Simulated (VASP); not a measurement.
# CsGeBr3 (R-3m) in VASP: single point with PBEsol

Aim: the single point of CsGeBr3 with PBEsol.

All numbers are computed with VASP 6.6.1; they aren't measurements. Logs are shortened: lines on timing, memory, paths and dates and some standing lists are left out, and cuts for length are marked.

**1. The cell of the first run**

The typed cell holds 5 atoms: a = 5.469 Å, b = 5.469 Å, c = 5.469 Å, α = 89.99°, β = 89.99°, γ = 89.99°.

**2. Single point, PBEsol**

INCAR reads:

```
PREC     = Accurate       # precision mode
ENCUT    = 520            # plane-wave cutoff, eV
EDIFF    = 1E-6           # SCF threshold, eV
ISMEAR   = 0              # smearing method
SIGMA    = 0.02           # smearing width, eV
LREAL    = False          # projectors in reciprocal space
LASPH    = True           # aspherical terms in the spheres
NELM     = 100            # most SCF steps
ALGO     = Normal         # electronic algorithm
ISIF     = 2              # what is computed and relaxed
LWAVE    = False          # write WAVECAR
LCHARG   = False          # write CHGCAR
GGA      = PS             # functional
NBANDS   = 30             # bands
```

KPOINTS reads:

```
Automatic mesh
0
Gamma
  9 9 9
```

POSCAR reads:

```
CsGeBr3
1.0
    3.8671189700      2.2326821783      3.1580575556
   -3.8671189700      2.2326821783      3.1580575556
    0.0000000000     -4.4653643566      3.1580575556
Cs Ge Br
1 1 3
Direct
    0.0013040400      0.0013040400      0.0013040400
    0.5013040400      0.5013040400      0.5013040400
    0.0013040400      0.5013040400      0.5013040400
    0.5013040400      0.5013040400      0.0013040400
    0.5013040400      0.0013040400      0.5013040400
```

Potentials or basis: VASP PAW PBE potentials, release 64 (Cs_sv, Ge_d, Br).

Run with:

```sh
$ cat potpaw_PBE.64/Cs_sv/POTCAR potpaw_PBE.64/Ge_d/POTCAR potpaw_PBE.64/Br/POTCAR > POTCAR
$ mpirun -np 1 vasp_std > vasp.out
```

OUTCAR:

```text
PREC = Accurate
   ENCUT = 520
   EDIFF = 1E-6
   ISMEAR = 0
   LREAL = False
   LASPH = True
   NELM = 100
   ISIF = 2
   GGA = PS

 ion  position               nearest neighbor table
   1  0.001  0.001  0.001-
   2  0.501  0.501  0.501-   4 2.73   4 2.73   5 2.73   3 2.73   5 2.73   3 2.73
   3  0.001  0.501  0.501-   2 2.73   2 2.73
   4  0.501  0.501  0.001-   2 2.73   2 2.73
   5  0.501  0.001  0.501-   2 2.73   2 2.73

  LATTYP: Found a trigonal (rhomboedric) cell.
 ALAT       =     5.4692601293
 COS(alpha) =     0.0001199522

  Lattice vectors:

 A1 = (   3.8671189700,   2.2326821783,   3.1580575556)
 A2 = (  -3.8671189700,   2.2326821783,   3.1580575556)
 A3 = (   0.0000000000,  -4.4653643566,   3.1580575556)

Analysis of symmetry for initial positions (statically):
=====================================================================
 Subroutine PRICEL returns:
 Original cell was already a primitive cell.

 Routine SETGRP: Setting up the symmetry group for a
 trigonal (rhombohedral) supercell.

 Subroutine GETGRP returns: Found 12 space group operations
 (whereof  6 operations were pure point group operations)
 out of a pool of 12 trial point group operations.

The static configuration has the point symmetry C_3v.
 The point group associated with its full space group is D_3d.

Analysis of symmetry for dynamics (positions and initial velocities):
=====================================================================
 Subroutine PRICEL returns:
 Original cell was already a primitive cell.

 Routine SETGRP: Setting up the symmetry group for a
 trigonal (rhombohedral) supercell.

 Subroutine GETGRP returns: Found 12 space group operations
 (whereof  6 operations were pure point group operations)
 out of a pool of 12 trial point group operations.

The dynamic configuration has the point symmetry C_3v.
 The point group associated with its full space group is D_3d.

 Subroutine INISYM returns: Found 12 space group operations
 (whereof  6 operations are pure point group operations),
 and found     1 'primitive' translations

----------------------------------------------------------------------------------------

                                     Primitive cell

  volume of cell :     163.6009

  direct lattice vectors                    reciprocal lattice vectors
     3.867118970  2.232682178  3.158057556     0.129295221  0.074648630  0.105550113
    -3.867118970  2.232682178  3.158057556    -0.129295221  0.074648630  0.105550113
     0.000000000 -4.465364357  3.158057556     0.000000000 -0.149297261  0.105550113

  length of vectors
     5.469260129  5.469260129  5.469260129     0.182840090  0.182840090  0.182840090

  position of ions in fractional coordinates (direct lattice)
     0.001304040  0.001304040  0.001304040
     0.501304040  0.501304040  0.501304040
     0.001304040  0.501304040  0.501304040
     0.501304040  0.501304040  0.001304040
     0.501304040  0.001304040  0.501304040

  ion indices of the primitive-cell ions
   primitive index   ion index
                 1           1
                 2           2
                 3           3
                 4           4
                 5           5

----------------------------------------------------------------------------------------

 KPOINTS: Automatic mesh

Automatic generation of k-mesh.
 Grid dimensions read from file:
 generate k-points for:    9    9    9

 Generating k-lattice:

  Cartesian coordinates                     Fractional coordinates (reciprocal lattice)
     0.014366136  0.008294292  0.011727790     0.111111111 -0.000000000  0.000000000
    -0.014366136  0.008294292  0.011727790    -0.000000000  0.111111111  0.000000000
     0.000000000 -0.016588585  0.011727790     0.000000000  0.000000000  0.111111111

  Length of vectors
     0.020315566  0.020315566  0.020315566

  Shift w.r.t. Gamma in fractional coordinates (k-lattice)
     0.000000000  0.000000000  0.000000000

 Subroutine IBZKPT returns following result:
 ===========================================

 Found     85 irreducible k-points:

 Following reciprocal coordinates:
            Coordinates               Weight
  0.000000  0.000000  0.000000      1.000000
  0.111111 -0.000000  0.000000      6.000000
  0.222222 -0.000000  0.000000      6.000000
  0.333333 -0.000000 -0.000000      6.000000
  0.444444 -0.000000  0.000000      6.000000
  0.111111  0.111111  0.000000      6.000000
[... 16 lines left out ...]
 -0.333333  0.333333  0.000000      6.000000
  0.444444  0.444444  0.000000      6.000000
 [... further k-points ...]
   k-points           NKPTS =     85   k-points in BZ     NKDIM =     85   number of bands    NBANDS=     30
   number of dos      NEDOS =    301   number of ions     NIONS =      5
   total plane-waves  NPLWV =  74088
   dimension x,y,z NGX =    42 NGY =   42 NGZ =   42
   dimension x,y,z NGXF=    84 NGYF=   84 NGZF=   84
   ions per type =               1   1   3
   NGX,Y,Z   is equivalent  to a cutoff of  12.77, 12.77, 12.77 a.u.
   NGXF,Y,Z  is equivalent  to a cutoff of  25.53, 25.53, 25.53 a.u.
 SYSTEM =  unknown system
   PREC   = accura    normal or accurate (medium, high low for compatibility)
   ISTART =      0    job   : 0-new  1-cont  2-samecut
   ICHARG =      2    charge: 1-file 2-atom 10-const
   ISPIN  =      1    spin polarized calculation?
   LNONCOLLINEAR =      F non collinear calculations
   LSORBIT =      F    spin-orbit coupling
   LASPH  =      T    aspherical Exc in radial PAW
   ENCUT  =  520.0 eV  38.22 Ry    6.18 a.u.  10.17 10.17 10.17*2*pi/ulx,y,z
   NELM   =    100;   NELMIN=  2; NELMDL= -5     # of ELM steps
   EDIFF  = 0.1E-05   stopping-criterion for ELM
   LREAL  =      F    real-space projection
   EDIFFG = 0.1E-04   stopping-criterion for IOM
   NSW    =      0    number of steps for IOM
   IBRION =     -1    ionic relax: 0-MD 1-quasi-New 2-CG
   NFREE  =      0    steps in history (QN), initial steepest desc. (CG)
   ISIF   =      2    stress and relaxation
   ISYM   =      2    0-nonsym 1-usesym 2-fastsym
   POTIM  = 0.5000    time-step for ionic-motion
   TEBEG  =    0.0;   TEEND  =   0.0 temperature during run
   PSTRESS=    0.0 pullay stress
   NELECT =      44.0000    total number of electrons
   NUPDOWN=      -1.0000    fix difference up-down
   EMIN   =  10.00;   EMAX   =-10.00  energy-range for DOS
   EFERMI =   0.00;   METHOD = LEGACY
   ISMEAR =     0;   SIGMA  =   0.02  broadening in eV -4-tet -1-fermi 0-gaus
   EFERMI_NEDOS =   21; number of points for ismear=-14 and -15
   IALGO  =     38    algorithm
   IMIX   =      4    mixing-type and parameters
     AMIX     =   0.40;   BMIX     =  1.00
     AMIX_MAG =   1.60;   BMIX_MAG =  1.00
  volume/ion in A,a.u.               =      32.72       220.81
  Fermi-wavevector in a.u.,A,eV,Ry     =   1.056729  1.996929 15.193315  1.116677
  Thomas-Fermi vector in A             =   2.191976
   LORBIT       =      0    0 simple, 1 ext, 2 COOP (PROOUT), +10 PAW based schemes
   GGA     = PS    functional components
   LHFCALC =     F    Hartree Fock is set to
   AEXX    =    0.0000 exact exchange contribution
   IVDW    =     0    specifies the selected vdW correction
   LEPSILON=     F    determine dielectric tensor
   LRPA    =     F    only Hartree local field effects (RPA)
 non-spin polarized calculation
 Gauss-broadening in eV      SIGMA  =   0.02
  energy-cutoff  :      520.00
  volume of cell :      163.60
 maximum number of plane-waves:      4426
 NGX is ok and might be reduce to    42
   NGX = 21   NGY = 21   NGZ = 21

 number of electron      44.0000022 magnetization

 Free energy of the ion-electron system (eV)
  ---------------------------------------------------
  ext. energy  EPLUGINS =         0.00000000
  ---------------------------------------------------
  free energy    TOTEN  =       -17.03260105 eV

  energy without entropy =      -17.03260105  energy(sigma->0) =      -17.03260105

 E-fermi :   1.9334     XC(G=0):  -8.5988

 val. band max:        1.7687871506   @ k =   0.4444   0.4444   0.4444
 cond. band min:       2.8440455628   @ k =   0.4444   0.4444   0.4444
 fundamental gap:      1.0752584122
 Fermi energy:         1.9333921911

 k-point     1 :       0.0000    0.0000    0.0000
  band No.  band energies     occupation
      1     -23.0920      2.00000
      2     -23.0920      2.00000
      3     -23.0778      2.00000
      4     -23.0778      2.00000
      5     -23.0778      2.00000
      6     -19.2924      2.00000
[... 22 lines left out ...]
     29       7.6974      0.00000
     30       7.6982      0.00000

 k-point     2 :       0.1111   -0.0000    0.0000
  band No.  band energies     occupation
      1     -23.0920      2.00000
      2     -23.0918      2.00000
      3     -23.0779      2.00000
      4     -23.0779      2.00000
      5     -23.0778      2.00000
      6     -19.2919      2.00000
[... 22 lines left out ...]
     29       7.1605      0.00000
     30       7.6696      0.00000

 k-point     3 :       0.2222   -0.0000    0.0000
  band No.  band energies     occupation
      1     -23.0920      2.00000
      2     -23.0914      2.00000
      3     -23.0779      2.00000
      4     -23.0779      2.00000
      5     -23.0778      2.00000
      6     -19.2905      2.00000
[... 22 lines left out ...]
     29       6.8493      0.00000
     30       7.6516      0.00000

 k-point     4 :       0.3333   -0.0000   -0.0000
  band No.  band energies     occupation
      1     -23.0920      2.00000
      2     -23.0909      2.00000
      3     -23.0779      2.00000
      4     -23.0779      2.00000
      5     -23.0778      2.00000
      6     -19.2890      2.00000
[... 616 lines left out ...]
     29       8.0306      0.00000
     30       8.3052      0.00000

 k-point    23 :      -0.3333    0.3333    0.0000
  band No.  band energies     occupation
      1     -23.0914      2.00000
      2     -23.0903      2.00000
      3     -23.0780      2.00000
      4     -23.0779      2.00000
      5     -23.0779      2.00000
      6     -19.2861      2.00000
[... 22 lines left out ...]
     29       7.7995      0.00000
     30       8.0768      0.00000

 k-point    24 :       0.4444    0.4444    0.0000
  band No.  band energies     occupation
      1     -23.0913      2.00000
      2     -23.0898      2.00000
      3     -23.0780      2.00000
      4     -23.0779      2.00000
      5     -23.0779      2.00000
      6     -19.2845      2.00000
[... 22 lines left out ...]
     29       8.3377      0.00000
     30       8.3832      0.00000

 [... further k-points ...]

------------------------ aborting loop because EDIFF is reached ----------------------------------------

  FORCE on cell =-STRESS in cart. coord.  units (eV):
  Direction    XX          YY          ZZ          XY          YZ          ZX
  --------------------------------------------------------------------------------------
  -------------------------------------------------------------------------------------
  Total        0.0112786      0.0112786      0.0068603      0.0000000      0.0000000      0.0000000
  in kB        0.1104533      0.1104533      0.0671844      0.0000000      0.0000000      0.0000000
  external PRESSURE =       0.0960304 kB  Pullay stress =       0.0000000 kB

 VOLUME and BASIS-vectors are now :
 -----------------------------------------------------------------------------
  energy-cutoff  :      520.00
  volume of cell :      163.60
      direct lattice vectors                 reciprocal lattice vectors
     3.867118970  2.232682178  3.158057556     0.129295221  0.074648630  0.105550113
    -3.867118970  2.232682178  3.158057556    -0.129295221  0.074648630  0.105550113
     0.000000000 -4.465364357  3.158057556     0.000000000 -0.149297261  0.105550113

 POSITION                                       TOTAL-FORCE (eV/Angst)
 -----------------------------------------------------------------------------------
      0.00000      0.00000      0.01235        -0.000000      0.000000     -0.000000
      0.00000      0.00000      4.74944        -0.000000      0.000000     -0.000000
     -1.93356     -1.11634      3.17041         0.000000     -0.000000      0.000000
      0.00000      2.23268      3.17041        -0.000000     -0.000000     -0.000000
      1.93356     -1.11634      3.17041         0.000000      0.000000      0.000000
 -----------------------------------------------------------------------------------
    total drift:                               -0.000000     -0.000009      0.000050

  FREE ENERGIE OF THE ION-ELECTRON SYSTEM (eV)
  ---------------------------------------------------
  free  energy   TOTEN  =       -17.0326010484 eV

  energy  without entropy=      -17.0326010484  energy(sigma->0) =      -17.03260105
```

Run time: 5.1 min. Hardware: 1 thread of Intel Xeon Platinum 8259CL at 2.50GHz (Skylake/Cascade Lake), shared host; peak memory 0.53 GiB.

What came out:

```
Free energy            : -17.0326 eV
Pressure               : 0.0 GPa
Band gap on the k mesh : 1.08 eV
```

Caveat: the PAW data sets were made with another functional, which shifts forces and pressure a little; spin-orbit coupling is left out, which moves the levels of the heavy elements. A k mesh can miss the band edges.
